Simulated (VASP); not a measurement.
Computed with PBEsol GGA, VASP's PBE PAW potentials (set 64) (plane waves; VASP).

Input for VASP

### POSCAR
```
W2C
1
    3.1256760000     0.0000000000     0.0000000000
   -1.5628380000     2.7069150000     0.0000000000
    0.0000000000     0.0000000000    16.5413520000
C W
1 2
Direct
  0.0000000000   0.0000000000   0.5000000000
  0.3333330000   0.6666670000   0.5768180000
  0.6666670000   0.3333330000   0.4231820000
```

File KPOINTS:
```
Automatic mesh
0
Gamma
14 14 1
0 0 0
```

**INCAR**
```
! general
SYSTEM   =  W2C
PREC     =  Accurate
ENCUT    =  560
LREAL    =  .FALSE.
LASPH    =  .TRUE.

! electronic loop
EDIFF    =  1E-09
NELM     =  100
ALGO     =  Normal
LMAXMIX  =  6

! smearing
ISMEAR   =  0
SIGMA    =  0.2

! functional
GGA      =  PS

! ions
ISIF     =  2

! output
LWAVE    =  .FALSE.
LCHARG   =  .FALSE.
```

POTCAR, in this order: C W_sv (PBE.64 set). Program: vasp_std.

The cell holds a wide vacuum, so values per volume refer to the whole cell. Gaps are read on the run's mesh, which can miss a band edge. Unless said otherwise, spin-orbit coupling is left out, though it shifts the bands of the heavy elements here.

**Question.** Predict the energy per atom (σ→0), band gap (on the k-mesh).

**Answer.** 
The energy per atom (σ→0) is -11.001 eV/atom and the band gap (on the k-mesh) is none (metal, semimetal or under 0.01 eV).

### OSZICAR
```
...
DAV:  18    -0.330249029900E+02   -0.98157E-05   -0.57042E-07  1192   0.384E-03    0.492E-04
DAV:  19    -0.330249061152E+02   -0.31252E-05   -0.12411E-07  1024   0.170E-03    0.288E-04
DAV:  20    -0.330249071976E+02   -0.10824E-05   -0.44295E-08   872   0.673E-04    0.112E-04
DAV:  21    -0.330249072877E+02   -0.90108E-07   -0.48223E-09   956   0.290E-04    0.482E-05
DAV:  22    -0.330249073128E+02   -0.25091E-07   -0.13968E-09   708   0.138E-04    0.132E-05
DAV:  23    -0.330249073140E+02   -0.12192E-08   -0.10190E-10   588   0.651E-05    0.481E-06
DAV:  24    -0.330249073142E+02   -0.17781E-09   -0.31511E-12   588   0.409E-05
   1 F= -.33024907E+02 E0= -.33001869E+02  d E =-.460771E-01
```

The cell is a sheet with vacuum, built from a generated structure.
